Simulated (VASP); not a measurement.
CsCl (CsCl type): the cohesive energy from VASP (plane waves, PAW) at several levels of theory. Atoms are spin-polarised in a large box without symmetry, with the spin fixed by Hund's rule, and may not be in the lowest state of each functional; no zero-point energy is added.

```json
[
 {"level": "PBE", "cohesive energy (eV/atom)": "3.01", "error against measurement": "-9.7 %"},
 {"level": "PBEsol", "cohesive energy (eV/atom)": "3.21", "error against measurement": "-3.5 %"},
 {"level": "r2SCAN", "cohesive energy (eV/atom)": "3.18", "error against measurement": "-4.5 %"},
 {"level": "HSE06", "cohesive energy (eV/atom)": "3.02", "error against measurement": "-9.2 %"}
]
```

Measured: 3.33 eV/atom at 0 K (as given by CRC Handbook of Chemistry and Physics, Standard Thermodynamic Properties of Chemical Substances; atomisation enthalpy at 298 K (3.321) less the gas atoms' H298-H0 (0.065), plus the solid's thermal (0.064) and zero-point (0.015) energy from a Debye model with theta = 150 K fitted to S(298) = 101.2 J/(mol K); atoms in their measured spin-orbit ground levels; the uncertainty is an estimate of this correction alone).

The cell of the PBE run:

```cif
data_ClCs
_chemical_formula_sum 'Cs1 Cl1'
_space_group_name_H-M_alt 'Pm-3m'
_space_group_IT_number 221
_space_group_name_Hall '-P 4 2 3'
_cell_length_a 4.21112
_cell_length_b 4.21112
_cell_length_c 4.21112
_cell_angle_alpha 90.000
_cell_angle_beta 90.000
_cell_angle_gamma 90.000
loop_
_atom_site_label
_atom_site_type_symbol
_atom_site_symmetry_multiplicity
_atom_site_Wyckoff_symbol
_atom_site_fract_x
_atom_site_fract_y
_atom_site_fract_z
_atom_site_occupancy
Cs1 Cs 1 a 0.00000 0.00000 0.00000 1
Cl1 Cl 1 b 0.50000 0.50000 0.50000 1
```

Only levels that ran to the end are used. Left out are those held back, those with too coarse a band path, GW runs whose mesh misses a band edge, hybrids' fits of cells that aren't cubic and levels without matching references; a question may draw on a part of the rest.
